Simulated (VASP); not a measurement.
Cost and result of VASP (PAW) for the lattice constant a of ZnTe (zinc blende). Static lattice. The cost counts the five points of the equation of state, each on the mesh and cut-off of its row, so the ratios hold those differences too. With PBE it took about 80 core-seconds. The timings are rough (shared machines, no repeats); factors under 2 mean little.

Unless said otherwise, spin-orbit coupling is left out, though it shifts the bands of the heavy elements here.

| level | k-mesh | cut-off (eV) | lattice constant a (Å) | cost over PBE |
|---|---|---|---|---|
| PBE-D3(BJ) | 8×8×8 | 520 | 6.089 | within a factor of 2 |
| PBE | 7×7×7 | 520 | 6.183 | reference |
| rev-vdW-DF2 | 8×8×8 | 520 | 6.138 | about 3 times |
| r2SCAN | 8×8×8 | 520 | 6.114 | about 6 times |
| revTPSS | 8×8×8 | 520 | ? | about 7 times |
| r2SCAN+rVV10 | 8×8×8 | 520 | 6.087 | about 7 times |
| PBE0 | 6×6×6 | 520 | ? | ? |

Q: What belongs in the gaps?

A: 
- revTPSS, lattice constant a (Å): 6.108
- PBE0, lattice constant a (Å): 6.134
- PBE0, cost over PBE: about 60 times

Left out are levels that failed, ran on another kind of processor or have no fit band path; at most nine are shown.

The compound is ZnTe in the zinc blende structure.
